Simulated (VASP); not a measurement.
# Na3TeH (Pm-3m) in VASP: single point with PBEsol

Aim: the single point of Na3TeH with PBEsol.

All numbers are computed with VASP 6.6.1; they aren't measurements. Logs are shortened: lines on timing, memory, paths and dates and some standing lists are left out, and cuts for length are marked.

## Step 1: The crystal as given

It takes space group Pm-3m (No. 221, cubic). The conventional cell has a = 6.137 Å, b = 6.137 Å, c = 6.137 Å, α = 90.00°, β = 90.00°, γ = 90.00°. Around H (site symmetry m-3m) lie 12 Na at 4.34 Å. Te (site symmetry m-3m) is surrounded by 6 Na at 3.07 Å. Around Na (site symmetry 4/mmm) lie 2 Te at 3.07 Å.

The cell was built by a generator and needn't be a form met in nature.

## Step 2: Single point, PBEsol

Input file INCAR:

```
SYSTEM = Na3TeH
PREC = Accurate ; ENCUT = 520
EDIFF = 1E-6 ; ISMEAR = 0
SIGMA = 0.1 ; LREAL = .False.
LASPH = .True. ; NELM = 60
ALGO = Normal ; ISIF = 2
LWAVE = .False. ; LCHARG = .False.
GGA = PS ; NBANDS = 22
```

Input file KPOINTS:

```
Automatic mesh
0
Gamma
  4 4 4
  0 0 0
```

Input file POSCAR:

```
Na3TeH
1.0
    6.1370000000      0.0000000000      0.0000000000
    0.0000000000      6.1370000000      0.0000000000
    0.0000000000      0.0000000000      6.1370000000
H Te Na
1 1 3
Direct
    0.0000000000      0.0000000000      0.0000000000
    0.5000000000      0.5000000000      0.5000000000
    0.5000000000      0.5000000000      0.0000000000
    0.5000000000      0.0000000000      0.5000000000
    0.0000000000      0.5000000000      0.5000000000
```

Potentials or basis: VASP PAW PBE potentials, release 64 (H, Te, Na_pv).

The run is started by

```sh
cat potpaw_PBE.64/H/POTCAR potpaw_PBE.64/Te/POTCAR potpaw_PBE.64/Na_pv/POTCAR > POTCAR
mpirun -np 1 vasp_std > vasp.out
```

OUTCAR:

```text
SYSTEM = Na3TeH
   PREC = Accurate
   ENCUT = 520
   EDIFF = 1E-6
   ISMEAR = 0
   LREAL = .False.
   LASPH = .True.
   NELM = 60
   ISIF = 2
   GGA = PS

 ion  position               nearest neighbor table
   1  0.000  0.000  0.000-
   2  0.500  0.500  0.500-   3 3.07   4 3.07   5 3.07   3 3.07   4 3.07   5 3.07
   3  0.500  0.500  0.000-   2 3.07   2 3.07
   4  0.500  0.000  0.500-   2 3.07   2 3.07
   5  0.000  0.500  0.500-   2 3.07   2 3.07

  LATTYP: Found a simple cubic cell.
 ALAT       =     6.1370000000

  Lattice vectors:

 A1 = (   6.1370000000,   0.0000000000,   0.0000000000)
 A2 = (   0.0000000000,   6.1370000000,   0.0000000000)
 A3 = (   0.0000000000,   0.0000000000,   6.1370000000)

Analysis of symmetry for initial positions (statically):
=====================================================================
 Subroutine PRICEL returns:
 Original cell was already a primitive cell.

 Routine SETGRP: Setting up the symmetry group for a
 simple cubic supercell.

 Subroutine GETGRP returns: Found 48 space group operations
 (whereof 48 operations were pure point group operations)
 out of a pool of 48 trial point group operations.

The static configuration has the point symmetry O_h .

Analysis of symmetry for dynamics (positions and initial velocities):
=====================================================================
 Subroutine PRICEL returns:
 Original cell was already a primitive cell.

 Routine SETGRP: Setting up the symmetry group for a
 simple cubic supercell.

 Subroutine GETGRP returns: Found 48 space group operations
 (whereof 48 operations were pure point group operations)
 out of a pool of 48 trial point group operations.

The dynamic configuration has the point symmetry O_h .

 Subroutine INISYM returns: Found 48 space group operations
 (whereof 48 operations are pure point group operations),
 and found     1 'primitive' translations

----------------------------------------------------------------------------------------

                                     Primitive cell

  volume of cell :     231.1364

  direct lattice vectors                    reciprocal lattice vectors
     6.137000000  0.000000000  0.000000000     0.162946065  0.000000000  0.000000000
     0.000000000  6.137000000  0.000000000     0.000000000  0.162946065  0.000000000
     0.000000000  0.000000000  6.137000000     0.000000000  0.000000000  0.162946065

  length of vectors
     6.137000000  6.137000000  6.137000000     0.162946065  0.162946065  0.162946065

  position of ions in fractional coordinates (direct lattice)
     0.000000000  0.000000000  0.000000000
     0.500000000  0.500000000  0.500000000
     0.500000000  0.500000000  0.000000000
     0.500000000  0.000000000  0.500000000
     0.000000000  0.500000000  0.500000000

  ion indices of the primitive-cell ions
   primitive index   ion index
                 1           1
                 2           2
                 3           3
                 4           4
                 5           5

----------------------------------------------------------------------------------------

 KPOINTS: Automatic mesh

Automatic generation of k-mesh.
 Grid dimensions read from file:
 generate k-points for:    4    4    4

 Generating k-lattice:

  Cartesian coordinates                     Fractional coordinates (reciprocal lattice)
     0.040736516  0.000000000  0.000000000     0.250000000  0.000000000  0.000000000
     0.000000000  0.040736516  0.000000000     0.000000000  0.250000000  0.000000000
     0.000000000  0.000000000  0.040736516     0.000000000  0.000000000  0.250000000

  Length of vectors
     0.040736516  0.040736516  0.040736516

  Shift w.r.t. Gamma in fractional coordinates (k-lattice)
     0.000000000  0.000000000  0.000000000

 Subroutine IBZKPT returns following result:
 ===========================================

 Found     10 irreducible k-points:

 Following reciprocal coordinates:
            Coordinates               Weight
  0.000000  0.000000  0.000000      1.000000
  0.250000  0.000000  0.000000      6.000000
  0.500000  0.000000  0.000000      3.000000
  0.250000  0.250000  0.000000     12.000000
  0.500000  0.250000  0.000000     12.000000
  0.500000  0.500000  0.000000      3.000000
  0.250000  0.250000  0.250000      8.000000
  0.500000  0.250000  0.250000     12.000000
  0.500000  0.500000  0.250000      6.000000
  0.500000  0.500000  0.500000      1.000000
   k-points           NKPTS =     10   k-points in BZ     NKDIM =     10   number of bands    NBANDS=     22
   number of dos      NEDOS =    301   number of ions     NIONS =      5
   total plane-waves  NPLWV = 110592
   dimension x,y,z NGX =    48 NGY =   48 NGZ =   48
   dimension x,y,z NGXF=    96 NGYF=   96 NGZF=   96
   ions per type =               1   1   3
   NGX,Y,Z   is equivalent  to a cutoff of  13.00, 13.00, 13.00 a.u.
   NGXF,Y,Z  is equivalent  to a cutoff of  26.01, 26.01, 26.01 a.u.
 SYSTEM =  Na3TeH
   PREC   = accura    normal or accurate (medium, high low for compatibility)
   ISTART =      0    job   : 0-new  1-cont  2-samecut
   ICHARG =      2    charge: 1-file 2-atom 10-const
   ISPIN  =      1    spin polarized calculation?
   LNONCOLLINEAR =      F non collinear calculations
   LSORBIT =      F    spin-orbit coupling
   LASPH  =      T    aspherical Exc in radial PAW
   ENCUT  =  520.0 eV  38.22 Ry    6.18 a.u.  11.41 11.41 11.41*2*pi/ulx,y,z
   NELM   =     60;   NELMIN=  2; NELMDL= -5     # of ELM steps
   EDIFF  = 0.1E-05   stopping-criterion for ELM
   LREAL  =      F    real-space projection
   EDIFFG = 0.1E-04   stopping-criterion for IOM
   NSW    =      0    number of steps for IOM
   IBRION =     -1    ionic relax: 0-MD 1-quasi-New 2-CG
   NFREE  =      0    steps in history (QN), initial steepest desc. (CG)
   ISIF   =      2    stress and relaxation
   ISYM   =      2    0-nonsym 1-usesym 2-fastsym
   POTIM  = 0.5000    time-step for ionic-motion
   TEBEG  =    0.0;   TEEND  =   0.0 temperature during run
   PSTRESS=    0.0 pullay stress
   NELECT =      28.0000    total number of electrons
   NUPDOWN=      -1.0000    fix difference up-down
   EMIN   =  10.00;   EMAX   =-10.00  energy-range for DOS
   EFERMI =   0.00;   METHOD = LEGACY
   ISMEAR =     0;   SIGMA  =   0.10  broadening in eV -4-tet -1-fermi 0-gaus
   EFERMI_NEDOS =   21; number of points for ismear=-14 and -15
   IALGO  =     38    algorithm
   IMIX   =      4    mixing-type and parameters
     AMIX     =   0.40;   BMIX     =  1.00
     AMIX_MAG =   1.60;   BMIX_MAG =  1.00
  volume/ion in A,a.u.               =      46.23       311.96
  Fermi-wavevector in a.u.,A,eV,Ry     =   0.810037  1.530747  8.927592  0.656160
  Thomas-Fermi vector in A             =   1.919138
   LORBIT       =      0    0 simple, 1 ext, 2 COOP (PROOUT), +10 PAW based schemes
   GGA     = PS    functional components
   LHFCALC =     F    Hartree Fock is set to
   AEXX    =    0.0000 exact exchange contribution
   IVDW    =     0    specifies the selected vdW correction
   LEPSILON=     F    determine dielectric tensor
   LRPA    =     F    only Hartree local field effects (RPA)
 non-spin polarized calculation
 Gauss-broadening in eV      SIGMA  =   0.10
  energy-cutoff  :      520.00
  volume of cell :      231.14
 maximum number of plane-waves:      6239
 NGX is ok and might be reduce to    48
   NGX = 23   NGY = 23   NGZ = 23

 number of electron      28.0000018 magnetization

 Free energy of the ion-electron system (eV)
  ---------------------------------------------------
  ext. energy  EPLUGINS =         0.00000000
  ---------------------------------------------------
  free energy    TOTEN  =       -11.76017384 eV

  energy without entropy =      -11.76017384  energy(sigma->0) =      -11.76017384

 E-fermi :  -0.3717     XC(G=0):  -5.5280

 val. band max:       -0.8513660952   @ k =   0.5000   0.5000   0.5000
 cond. band min:       0.3515202284   @ k =   0.5000   0.0000   0.0000
 fundamental gap:      1.2028863236
 Fermi energy:        -0.3717422310

 k-point     1 :       0.0000    0.0000    0.0000
  band No.  band energies     occupation
      1     -25.5283      2.00000
      2     -25.5283      2.00000
      3     -25.5283      2.00000
      4     -25.5276      2.00000
      5     -25.5276      2.00000
      6     -25.5276      2.00000
[... 14 lines left out ...]
     21       4.6051      0.00000
     22       4.6051      0.00000

 k-point     2 :       0.2500    0.0000    0.0000
  band No.  band energies     occupation
      1     -25.5282      2.00000
      2     -25.5282      2.00000
      3     -25.5282      2.00000
      4     -25.5277      2.00000
      5     -25.5277      2.00000
      6     -25.5276      2.00000
[... 14 lines left out ...]
     21       4.3509      0.00000
     22       4.7218      0.00000

 k-point     3 :       0.5000    0.0000    0.0000
  band No.  band energies     occupation
      1     -25.5282      2.00000
      2     -25.5279      2.00000
      3     -25.5279      2.00000
      4     -25.5279      2.00000
      5     -25.5279      2.00000
      6     -25.5276      2.00000
[... 14 lines left out ...]
     21       4.8646      0.00000
     22       4.8955      0.00000
[... 126 lines left out ...]
 k-point     9 :       0.5000    0.5000    0.2500
  band No.  band energies     occupation
      1     -25.5296      2.00000
      2     -25.5291      2.00000
      3     -25.5291      2.00000
      4     -25.5267      2.00000
      5     -25.5267      2.00000
      6     -25.5262      2.00000
[... 14 lines left out ...]
     21       5.0905      0.00000
     22       5.2317      0.00000

 k-point    10 :       0.5000    0.5000    0.5000
  band No.  band energies     occupation
      1     -25.5296      2.00000
      2     -25.5296      2.00000
      3     -25.5296      2.00000
      4     -25.5262      2.00000
      5     -25.5262      2.00000
      6     -25.5262      2.00000
[... 14 lines left out ...]
     21       4.5068      0.00000
     22       5.6020      0.00000

------------------------ aborting loop because EDIFF is reached ----------------------------------------

  FORCE on cell =-STRESS in cart. coord.  units (eV):
  Direction    XX          YY          ZZ          XY          YZ          ZX
  --------------------------------------------------------------------------------------
  -------------------------------------------------------------------------------------
  Total       -2.1829121     -2.1829121     -2.1829121     -0.0000000      0.0000000      0.0000000
  in kB      -15.1313774    -15.1313774    -15.1313774     -0.0000000      0.0000000      0.0000000
  external PRESSURE =     -15.1313774 kB  Pullay stress =       0.0000000 kB

 VOLUME and BASIS-vectors are now :
 -----------------------------------------------------------------------------
  energy-cutoff  :      520.00
  volume of cell :      231.14
      direct lattice vectors                 reciprocal lattice vectors
     6.137000000  0.000000000  0.000000000     0.162946065  0.000000000  0.000000000
     0.000000000  6.137000000  0.000000000     0.000000000  0.162946065  0.000000000
     0.000000000  0.000000000  6.137000000     0.000000000  0.000000000  0.162946065

 POSITION                                       TOTAL-FORCE (eV/Angst)
 -----------------------------------------------------------------------------------
      0.00000      0.00000      0.00000         0.000000      0.000000      0.000000
      3.06850      3.06850      3.06850         0.000000      0.000000      0.000000
      3.06850      3.06850      0.00000         0.000000      0.000000      0.000000
      3.06850      0.00000      3.06850         0.000000      0.000000      0.000000
      0.00000      3.06850      3.06850         0.000000      0.000000      0.000000
 -----------------------------------------------------------------------------------
    total drift:                                0.000000      0.000000     -0.000000

  FREE ENERGIE OF THE ION-ELECTRON SYSTEM (eV)
  ---------------------------------------------------
  free  energy   TOTEN  =       -11.7601738421 eV

  energy  without entropy=      -11.7601738421  energy(sigma->0) =      -11.76017384
```

It took 23 s on 1 thread of Intel Xeon 6975P-C (Granite Rapids), shared host; peak memory 0.33 GiB.

What came out:

| Item | Value |
| --- | --- |
| Free energy | -11.7602 eV |
| Pressure | -1.5 GPa |
| Band gap on the k mesh | 1.20 eV, indirect (least direct gap 1.27 eV) |

Levels at points of the mesh, in eV from the valence-band top:
| k point | band 10 | band 11 | band 12 | band 13 | band 14 | band 15 | band 16 | band 17 | band 18 | band 19 |
| --- | --- | --- | --- | --- | --- | --- | --- | --- | --- | --- |
| (0.00, 0.00, 0.00) | -10.23 | -1.79 | -1.79 | -1.79 | -0.71 | 1.88 | 2.76 | 2.76 | 4.63 | 4.63 |
| (0.50, 0.00, 0.00) | -10.20 | -2.34 | -1.76 | -1.76 | -0.07 | 1.20 | 3.33 | 3.56 | 3.75 | 3.75 |
| (0.50, 0.50, 0.00) | -10.17 | -2.23 | -2.23 | -1.72 | -0.20 | 2.43 | 2.97 | 2.97 | 2.97 | 4.17 |
| (0.50, 0.50, 0.50) | -10.14 | -2.16 | -2.16 | -2.16 | 0.00 | 2.19 | 2.19 | 2.19 | 4.51 | 4.51 |

Caveat: the PAW data sets were made with another functional, which shifts forces and pressure a little; spin-orbit coupling is left out, which moves the levels of the heavy elements.
